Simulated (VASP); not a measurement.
Consider the following.

```
CELL_PARAMETERS angstrom
      1.56993    -2.71920     0.00000
      1.56993     2.71920     0.00000
      0.00000     0.00000    12.37245
ATOMIC_POSITIONS crystal
  Mo 0.33333 0.66667 0.25000
  Mo 0.66667 0.33333 0.75000
  S  0.33333 0.66667 0.87596
  S  0.66667 0.33333 0.37596
  S  0.66667 0.33333 0.12404
  S  0.33333 0.66667 0.62404
```

Computed with PBEsol GGA, VASP's PBE PAW potentials (set 64) (plane waves; VASP). Numerical set-up: 480 eV cut-off, 12×12×4 Γ-centred mesh, Gaussian smearing of 0.050 eV, potentials Mo_sv S.

Without a dispersion term in the relaxation, distances and binding between the weakly bound layers, chains or molecules are unreliable, and so is what depends on them.

Each row applies one change to this cell, which was relaxed at other settings and keeps the small stress of the first row; at a fixed cut-off the stress holds a Pulay part, so it need not integrate to ΔE exactly. Stress is in GPa, positive when the cell is compressed; gaps are those on the k-mesh, and 0.00 means metallic.

| change | ΔE (meV/atom) | σxx | σyy | σzz | largest shear component, with its sign (GPa) | largest force (eV/Å) | gap (eV) |
|---|---|---|---|---|---|---|---|
| none | 0.0 | 0.24 | 0.24 | 0.47 | 0.00 | 0.006 | 0.90 |
| biaxial strain of +0.5 % in the xy plane with the ions relaxed | 0.4 | -1.18 | -1.18 | 0.34 | 0.00 | 0.000 | 0.90 |
| biaxial strain of -0.5 % in the xy plane with the ions relaxed | 1.1 | 1.69 | 1.69 | 0.53 | 0.00 | 0.005 | 0.91 |
| biaxial strain of +1.0 % in the xy plane with the ions relaxed | 2.4 | -2.52 | -2.52 | 0.27 | 0.00 | 0.000 | 0.89 |
| biaxial strain of -1.0 % in the xy plane with the ions relaxed | 3.8 | 3.19 | 3.19 | 0.57 | 0.00 | 0.000 | 0.92 |
| biaxial strain of +1.5 % in the xy plane with the ions relaxed | 5.9 | -3.81 | -3.81 | 0.21 | 0.00 | 0.000 | 0.86 |
| biaxial strain of -1.5 % in the xy plane with the ions relaxed | 8.2 | 4.76 | 4.76 | 0.66 | 0.00 | 0.000 | 0.93 |
| biaxial strain of +2.0 % in the xy plane with the ions relaxed | 10.7 | -5.06 | -5.06 | 0.15 | 0.00 | 0.000 | 0.77 |
| biaxial strain of -2.0 % in the xy plane with the ions relaxed | 14.4 | 6.42 | 6.42 | 0.79 | 0.00 | 0.004 | 0.94 |
| biaxial strain of +2.5 % in the xy plane with the ions relaxed | 17.0 | -6.25 | -6.25 | 0.10 | 0.00 | 0.000 | 0.68 |
| biaxial strain of -2.5 % in the xy plane with the ions relaxed | 22.2 | 8.11 | 8.11 | 0.84 | 0.00 | 0.002 | 0.95 |
| biaxial strain of +3.0 % in the xy plane with the ions relaxed | 24.6 | -7.39 | -7.39 | 0.06 | 0.00 | 0.000 | 0.59 |
| biaxial strain of -3.0 % in the xy plane with the ions relaxed | 31.9 | 9.89 | 9.89 | 0.96 | 0.00 | 0.000 | 0.96 |

Failed runs are left out, and for metals the shear rows, which the mesh's noise covers.

The compound is MoS2 in the 2H layered structure.
